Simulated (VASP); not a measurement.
A run of VASP 6.6.1 is set up as follows.

Contents of INCAR:

```
PREC = Accurate
ENCUT = 520
EDIFF = 1E-6
ISMEAR = 0
SIGMA = 0.05
LREAL = Auto
LASPH = True
NELM = 100
ALGO = Fast
ISIF = 2
LWAVE = False
LCHARG = False
GGA = CA
NBANDS = 94
```

File KPOINTS:

```
Automatic mesh
0
Gamma
  6 6 2
```

The input POSCAR:

```
Pb2SeS
1.0
   -4.2027308560      0.0000000000      0.0000000000
    0.0000000000     -4.2027308560      0.0000000000
    0.0000000000      0.0000000000     23.7710393747
Pb S Se
8 4 4
Direct
    1.0000000000      0.0000000000      0.0002114327
    0.5000000000      0.5000000000      0.8789832633
    1.0000000000      0.0000000000      0.7557929394
    0.5000000000      0.5000000000      0.6344759559
    0.0000000000      0.0000000000      0.5099514114
    0.5000000000      0.5000000000      0.3803264908
    0.0000000000      0.0000000000      0.2541658697
    0.5000000000      0.5000000000      0.1246620177
    0.5000000000      0.5000000000      0.0016132813
    1.0000000000      0.0000000000      0.8783193161
    0.5000000000      0.5000000000      0.7564471728
    0.0000000000      0.0000000000      0.6330648246
    0.5000000000      0.5000000000      0.5078159925
    0.0000000000      0.0000000000      0.3814949447
    0.5000000000      0.5000000000      0.2529784951
    0.0000000000      0.0000000000      0.1267827096
```

Potentials or basis: VASP PAW LDA potentials, release 64 (Pb_d, S, Se).

The run is started by

```console
$ cat potpaw_LDA.64/Pb_d/POTCAR potpaw_LDA.64/S/POTCAR potpaw_LDA.64/Se/POTCAR > POTCAR
$ mpirun -np 1 vasp_std > vasp.out
```

Problem. What does it give for the band gap on the k mesh?

Solution. 0.01 eV, direct.

Problem. What does it give for the largest force?

Solution. 0.018 eV/Å.

Problem. Predict the pressure.

Solution. 0.1 GPa.

Forces on the atoms (eV/Å):
```
Pb   0.000  0.000 -0.018
Pb   0.000  0.000 -0.007
Pb   0.000  0.000 -0.010
Pb   0.000  0.000  0.002
Pb   0.000  0.000  0.002
Pb   0.000  0.000  0.010
Pb   0.000  0.000  0.008
Pb   0.000  0.000  0.013
S    0.000  0.000 -0.005
S    0.000  0.000  0.001
S    0.000  0.000 -0.002
S    0.000  0.000  0.004
Se   0.000  0.000  0.002
Se   0.000  0.000  0.001
Se   0.000  0.000  0.002
Se   0.000  0.000 -0.005
```

Caveat: spin-orbit coupling is left out, which as a rule narrows the gap of such compounds by several tenths of an eV.

Cost: the LDA single point behind this (16 atoms in its input) took 12 min of wall time on one MPI rank of AMD EPYC 9R45 (Zen 5). The host was shared with other jobs.
